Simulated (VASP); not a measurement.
The input files of a VASP run:

### INCAR
```
SYSTEM = MgSe
PREC = Accurate
ENCUT = 400
EDIFF = 1E-6
NELM = 40
ALGO = Normal
LREAL = .FALSE.
LASPH = .TRUE.
ISMEAR = 0
SIGMA = 0.05
GGA = PE
LMAXMIX = 4
LWAVE = .FALSE.
LCHARG = .FALSE.
ISIF = 2
```

File KPOINTS:
```
Automatic mesh
0
Gamma
6 6 6
0 0 0
```

**POSCAR**
```
MgSe
1
    0.0000000000     2.7300000000     2.7300000000
    2.7300000000     0.0000000000     2.7300000000
    2.7300000000     2.7300000000     0.0000000000
Mg Se
1 2
Direct
  0.0000000000   0.0000000000   0.0000000000
  0.5000000000   0.5000000000   0.5000000000
  0.5000000000   0.5000000000   0.5000000000
```

POTCAR, in this order: Mg Se (PBE.64 set). Program: vasp_std.

Output

### standard output
```
 POSCAR found type information on POSCAR MgSe
 POSCAR found :  2 types and       3 ions
 Reading from existing POTCAR
 Reading from existing POTCAR
 LDA part: xc-table for (Slater+PW92), standard interpolation

 -----------------------------------------------------------------------------
|                                                                             |
|           W    W    AA    RRRRR   N    N  II  N    N   GGGG   !!!           |
|           W    W   A  A   R    R  NN   N  II  NN   N  G    G  !!!           |
|           W    W  A    A  R    R  N N  N  II  N N  N  G       !!!           |
|           W WW W  AAAAAA  RRRRR   N  N N  II  N  N N  G  GGG   !            |
|           WW  WW  A    A  R   R   N   NN  II  N   NN  G    G                |
|           W    W  A    A  R    R  N    N  II  N    N   GGGG   !!!           |
|                                                                             |
|     The distance between some ions is very small. Please check the          |
|     nearest-neighbor list in the OUTCAR file.                               |
|     I HOPE YOU KNOW WHAT YOU ARE DOING!                                     |
|                                                                             |
 -----------------------------------------------------------------------------

 POSCAR, INCAR and KPOINTS ok, starting setup
 WAVECAR not read
 entering main loop
       N       E                     dE             d eps       ncg     rms          rms(c)
DAV:   1    -0.606046071987E+02   -0.60605E+02   -0.56038E+03   384   0.894E+02
DAV:   2    -0.136277846069E+03   -0.75673E+02   -0.72775E+02   505   0.186E+02
DAV:   3    -0.145198920459E+03   -0.89211E+01   -0.82952E+01   427   0.682E+01
DAV:   4    -0.145609558692E+03   -0.41064E+00   -0.36602E+00   427   0.137E+01
 WARNING: CNORMN: search vector ill defined
DAV:   5    -0.145639338321E+03   -0.29780E-01   -0.24836E-01   477   0.287E+00    0.302E+02
DAV:   6    -0.136650666904E+03    0.89887E+01   -0.80950E+00   373   0.210E+01    0.180E+02
 WARNING: CNORMN: search vector ill defined

 -----------------------------------------------------------------------------
|                                                                             |
|     EEEEEEE  RRRRRR   RRRRRR   OOOOOOO  RRRRRR      ###     ###     ###     |
|     E        R     R  R     R  O     O  R     R     ###     ###     ###     |
|     E        R     R  R     R  O     O  R     R     ###     ###     ###     |
|     EEEEE    RRRRRR   RRRRRR   O     O  RRRRRR       #       #       #      |
|     E        R   R    R   R    O     O  R   R                               |
|     E        R    R   R    R   O     O  R    R      ###     ###     ###     |
|     EEEEEEE  R     R  R     R  OOOOOOO  R     R     ###     ###     ###     |
|                                                                             |
|     EDDAV: Call to ZHEGV failed. Returncode = 12 2 16                       |
|                                                                             |
|       ---->  I REFUSE TO CONTINUE WITH THIS SICK JOB ... BYE!!! <----       |
|                                                                             |
 -----------------------------------------------------------------------------
```

Q: Read input and log: which fault does this run have?
A) ICHARG = 11 asks for a fixed density, but there is no CHGCAR
B) NSW is too small for the relaxation to finish
C) one atom is typed twice, on or next to the same site
D) Methfessel-Paxton smearing was used on a material with a gap

A: C, one atom is typed twice, on or next to the same site. VASP stops with an error: EDDAV: Call to ZHEGV failed. Returncode = 12 2 16 ----> I REFUSE TO CONTINUE WITH THIS SICK JOB ... BYE!!! <----

To mend it, correct POSCAR.
**POSCAR**
```
MgSe
1
    0.0000000000     2.7300000000     2.7300000000
    2.7300000000     0.0000000000     2.7300000000
    2.7300000000     2.7300000000     0.0000000000
Mg Se
1 1
Direct
  0.0000000000   0.0000000000   0.0000000000
  0.5000000000   0.5000000000   0.5000000000
```
The mended run (PBE GGA, plane waves, VASP's PBE PAW potentials (set 64)) converges, and its OSZICAR ends with
```
   1 F= -.74805782E+01 E0= -.74805782E+01  d E =-.841174E-15
```
